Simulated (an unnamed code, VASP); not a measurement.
# Cross-check of H3C2O (liquid gamma-butyrolactone at 320 K) between VASP and the unnamed code, part 2 of 2

Wanted: the spread between two codes on one cell, functional and k mesh. Of the first pair: The cell is taken from a series of runs on this material, whose earlier steps may have relaxed, scaled, displaced or heated it; both programs get it as it stands.

VASP 6.6.1 and the unnamed code.

So far. Step 3 (VASP: single point, PBE with D4, pair 1): The run ends at a pressure of -0.04 GPa, with forces up to 0.46 eV/Å.

## (6) VASP: single point, PBE with D4, start cell, pair 2

Level of this step: PBE with D4; plane waves and PAW (O, C, H) (VASP).

The same cell, functional, mesh and smearing now go to VASP, with its own data sets.

Contents of INCAR:

```
SYSTEM = H3C2O
PREC = Accurate
ENCUT = 520
EDIFF = 1E-06
NELM = 120
ISMEAR = -1
SIGMA = 0.05
LREAL = Auto
ALGO = Normal
GGA = PE
IVDW = 13
NBANDS = 384
LORBIT = 11
LWAVE = .FALSE.
LCHARG = .FALSE.
ISIF = 2
LASPH = .TRUE.
GGA_COMPAT = .FALSE.
EFERMI = MIDGAP
NCORE = 4
```

Contents of POSCAR:

```
H3C2O
1.0
   12.3805000000      0.0000000000      0.0000000000
    0.0000000000     12.3805000000      0.0000000000
    0.0000000000      0.0000000000     12.3805000000
O C H
30 60 90
Direct
    0.2581317394      0.9111909858      0.4550623965
    0.3137999273      0.8801017729      0.6279067889
    0.8412018901      0.1022171964      0.0194660959
    0.8755623763      0.1868018255      0.8607891442
    0.0337304632      0.3438229474      0.0721780219
    0.2244497395      0.3619239934      0.0601833529
    0.1987076451      0.1807923751      0.6100076734
    0.3769314648      0.1430233028      0.5749202375
    0.8013085093      0.9641290739      0.3963733290
    0.8554339485      0.8980008885      0.2321796373
    0.6546262267      0.6590606195      0.2596179476
    0.5926820403      0.7316586568      0.4177537256
    0.5763660595      0.3094463067      0.2468478656
    0.6893017245      0.2332781390      0.3715520375
    0.9492508380      0.5096886232      0.5873672307
    0.0006138686      0.5263761561      0.4188522273
    0.1713177982      0.6417430637      0.5519890150
    0.2693994588      0.6055732806      0.7080085619
    0.8491094867      0.8672105327      0.8512661040
    0.6695286943      0.9078874036      0.8471790315
    0.5141876338      0.4352409030      0.5598077622
    0.6953919470      0.4023423933      0.5823189693
    0.1636929042      0.7111909858      0.9828762974
    0.0076733573      0.6244174306      0.0368886555
    0.6255724728      0.6406768709      0.7771980130
    0.4823876257      0.7199305359      0.8447397116
    0.2293687654      0.1086708937      0.1434433181
    0.3085497355      0.9384839061      0.1547029603
    0.6064133113      0.3495012318      0.0002100077
    0.4555631840      0.2537861960      0.9573684423
[... 144 atom lines left out ...]
    0.6398126085      0.1341383627      0.9621986188
    0.6434473567      0.1555510682      0.1021606559
    0.5055530875      0.9940713218      0.0139170470
    0.4492710311      0.1018537216      0.0970477767
    0.3366099915      0.1251403417      0.9501877953
    0.4410888090      0.1157223052      0.8549573927
```

Contents of KPOINTS:

```
Automatic mesh
0
Gamma
1 1 1
0 0 0
```

PAW data sets: O, C and H (PBE family, release 64).

Run with:

```
$ mpirun -np 16 vasp_gam
```

Numbers of over 12 decimals in the logs are rounded to 6 here.

Log:

```text
[... set-up lines as in an earlier step ...]
 entering main loop
       N       E                     dE             d eps       ncg     rms          rms(c)
DAV:   1     0.387176669030E+04    0.38718E+04   -0.27177E+05   776   0.124E+03
DAV:   2    -0.721226880452E+03   -0.45930E+04   -0.43573E+04   960   0.299E+02
DAV:   3    -0.115525350938E+04   -0.43403E+03   -0.42978E+03   960   0.952E+01
DAV:   4    -0.116518745187E+04   -0.99339E+01   -0.98939E+01   968   0.159E+01
[...]
DAV:  17    -0.107076782227E+04    0.11499E-04   -0.25593E-05   952   0.135E-02    0.971E-03
DAV:  18    -0.107076781998E+04    0.22852E-05   -0.11788E-05   952   0.820E-03    0.346E-03
DAV:  19    -0.107076781900E+04    0.98077E-06   -0.12955E-06   664   0.508E-03
   1 F= -.10795321E+04 E0= -.10795321E+04  d E =-.949544E-18
```

Hardware: 16 MPI ranks of Intel Xeon 6975P-C (Granite Rapids), shared host.

From OUTCAR (step 6):

```text
  FREE ENERGIE OF THE ION-ELECTRON SYSTEM (eV)
  ---------------------------------------------------
  free  energy   TOTEN  =     -1079.5321066640 eV

  energy  without entropy=    -1079.5321066640  energy(sigma->0) =    -1079.53210666
```

The run ends at a pressure of 3.25 GPa, with forces up to 4.4 eV/Å.

## (7) Side by side

What differs besides the data sets and the points named for the pairs above, as far as they apply: the cutoff is 420 eV in the unnamed code and 520 eV in VASP (PREC = Accurate, projectors in real space). Total energies have different zeros and are not compared.

Forces on 9 of the 180 atoms, those with the largest forces and the largest differences (eV/Å; atoms numbered as in POSCAR):

```csv
atom,"unnamed code x, y, z","VASP x, y, z"
O1,"1.138, -0.139, -0.545","1.228, -0.068, -1.036"
O15,"0.058, -0.598, 2.154","0.125, -0.876, 2.675"
O25,"1.761, -1.285, -2.763","2.138, -1.438, -3.257"
C47,"1.683, 0.272, 3.903","1.527, 0.246, 3.660"
C48,"-2.063, 0.920, -3.230","-2.099, 0.920, -3.211"
C62,"1.742, 2.236, -2.995","1.727, 2.321, -3.131"
C66,"1.323, 2.158, 2.536","1.428, 2.081, 2.614"
C80,"1.262, -4.184, 0.074","1.296, -4.182, 0.072"
H173,"1.315, -2.650, -2.599","1.314, -2.647, -2.595"
```

The forces differ by 103 meV/Å r.m.s., which is 10.1 % of the r.m.s. force of 1.017 eV/Å (both taken over all components).

## (8) the unnamed code: relaxation, PBE with D4

This run makes the geometry at which the two programs are then compared.

The structure compared here is the end of the unnamed-code relaxation.

This is the run of step 5 again, met here at its other cell.

## (9) VASP: single point, PBE with D4, relaxed atoms in a fixed cell, pair 3

The same cell, functional, mesh and smearing now go to VASP, with its own data sets.

INCAR is that of step 6.

Contents of POSCAR:

```
H3C2O
1.0
   12.3805000000      0.0000000000      0.0000000000
    0.0000000000     12.3805000000      0.0000000000
    0.0000000000      0.0000000000     12.3805000000
O C H
30 60 90
Direct
    0.3161200000      0.8959800000      0.4997900000
    0.3333500000      0.8550700000      0.6756500000
    0.8122400000      0.1475000000      0.0270100000
    0.8657300000      0.2227100000      0.8709200000
    0.0318600000      0.3380100000      0.0835400000
    0.1978900000      0.4093100000      0.0696700000
    0.3476200000      0.1399500000      0.6697100000
    0.4643200000      0.1093900000      0.5345100000
    0.8462700000      0.9647300000      0.3923600000
    0.8668900000      0.8870600000      0.2295400000
    0.6849400000      0.6417800000      0.2751700000
    0.6154000000      0.6987500000      0.4327700000
    0.5287300000      0.2943200000      0.1940700000
    0.6724400000      0.2178300000      0.2739100000
    0.9722800000      0.4726600000      0.6438500000
    0.9660800000      0.5147900000      0.4672600000
    0.1937900000      0.6418700000      0.5791500000
    0.2562000000      0.5885300000      0.7409300000
    0.8547600000      0.8634200000      0.8540200000
    0.6777600000      0.8728100000      0.8143700000
    0.4661800000      0.3928100000      0.4978500000
    0.6474100000      0.3963600000      0.5034200000
    0.1877000000      0.6824500000      0.0123500000
    0.0346100000      0.6150300000      0.0833500000
    0.6551200000      0.5978700000      0.7321900000
    0.5091800000      0.6655000000      0.8162000000
    0.1713300000      0.0989000000      0.1743200000
    0.2692700000      0.9482200000      0.1498000000
    0.5492200000      0.3756200000      0.9192700000
    0.3938400000      0.2865600000      0.9474100000
[... 144 atom lines left out ...]
    0.5624400000      0.1515400000      0.8559000000
    0.6278900000      0.1769000000      0.9804400000
    0.4558000000      0.0278100000      0.9684300000
    0.4694400000      0.1142100000      0.0824600000
    0.2943600000      0.1749300000      0.0230300000
    0.3253700000      0.1479700000      0.8837700000
```

KPOINTS is that of step 6.

Run with:

```
$ mpirun -np 16 vasp_gam
```

Log:

```text
[... set-up lines as in an earlier step ...]
 entering main loop
       N       E                     dE             d eps       ncg     rms          rms(c)
DAV:   1     0.383051510530E+04    0.38305E+04   -0.27119E+05   776   0.124E+03
DAV:   2    -0.728974152924E+03   -0.45595E+04   -0.43331E+04   960   0.298E+02
DAV:   3    -0.115887238431E+04   -0.42990E+03   -0.42584E+03   952   0.944E+01
DAV:   4    -0.116870869587E+04   -0.98363E+01   -0.97959E+01   976   0.157E+01
[...]
DAV:  17    -0.108034863961E+04    0.97004E-05   -0.62882E-05   920   0.175E-02    0.110E-02
DAV:  18    -0.108034863777E+04    0.18405E-05   -0.16121E-05   904   0.874E-03    0.386E-03
DAV:  19    -0.108034863709E+04    0.67867E-06   -0.16062E-06   680   0.455E-03
   1 F= -.10891548E+04 E0= -.10891548E+04  d E =-.126855E-19
```

OUTCAR, selected parts (step 9):

```text
  FREE ENERGIE OF THE ION-ELECTRON SYSTEM (eV)
  ---------------------------------------------------
  free  energy   TOTEN  =     -1089.1547640670 eV

  energy  without entropy=    -1089.1547640670  energy(sigma->0) =    -1089.15476407
```

The run ends at a pressure of 0.00 GPa, with forces up to 0.49 eV/Å.

## (10) Comparison

Both answers:

```csv
quantity,unnamed code,VASP,difference
gap on the k mesh (eV),4.743,4.737,+0.006
```

Forces on 8 of the 180 atoms, those with the largest forces and the largest differences (eV/Å; atoms numbered as in POSCAR):

```csv
atom,"unnamed code x, y, z","VASP x, y, z"
O1,"-0.002, -0.005, -0.001","0.190, 0.029, -0.444"
O3,"0.000, 0.006, 0.005","-0.347, -0.059, 0.347"
O5,"0.005, 0.005, -0.002","-0.408, -0.149, -0.213"
O9,"0.000, -0.001, -0.007","0.192, 0.151, 0.423"
O11,"0.006, 0.003, 0.002","0.373, -0.010, -0.307"
O13,"0.003, -0.004, -0.007","-0.473, -0.010, -0.100"
O17,"0.002, -0.008, -0.007","-0.146, 0.351, -0.300"
O25,"-0.024, 0.011, 0.036","0.206, -0.118, -0.384"
```

The forces differ by 106 meV/Å r.m.s., where the r.m.s. force is 0.010 eV/Å in the unnamed code and 0.104 eV/Å in VASP: the atoms lie near their places of rest in the unnamed code, so a percentage would say little (all taken over all components). A gap on the mesh is an upper bound, since the band edges may lie between its points.

## (11) Outcome

| Quantity | Value |
| --- | --- |
| r.m.s. force difference (single point, PBE with D4, pair 1) | 100 meV/Å |
| r.m.s. force difference (single point, PBE with D4, start cell, pair 2) | 10 % of the r.m.s. force |
| r.m.s. force difference (single point, PBE with D4, relaxed atoms in a fixed cell, pair 3) | 106 meV/Å |

The r.m.s. force difference is 106 meV/Å (single point, PBE with D4, relaxed atoms in a fixed cell, pair 3), beyond the 12 meV/Å picked in this series as the mark of a large difference. What causes the difference of the single point, PBE with D4, pair 1 pair stays open here. What causes the difference of the single point, PBE with D4, start cell, pair 2 pair stays open here. What causes the difference of the single point, PBE with D4, relaxed atoms in a fixed cell, pair 3 pair stays open here. Such differences can come from data sets, numerical settings and the points named under the comparisons, not from the functional's error against experiment.

[Lines on the potential files, build, host, timing and source positions are cut from VASP's logs without a mark.]

[Logs are printed without paths, hosts, clocks, repeated set-up lines and the standing remarks that a program may print on its own settings, such as how far it seeks lower states.]

[Hosts, paths, dates, database ids (printed as entryN), source tags and the programs' standing remarks are cut or masked in the printed files.]

[VASP runs that did not converge can be left out without a line of their own.]
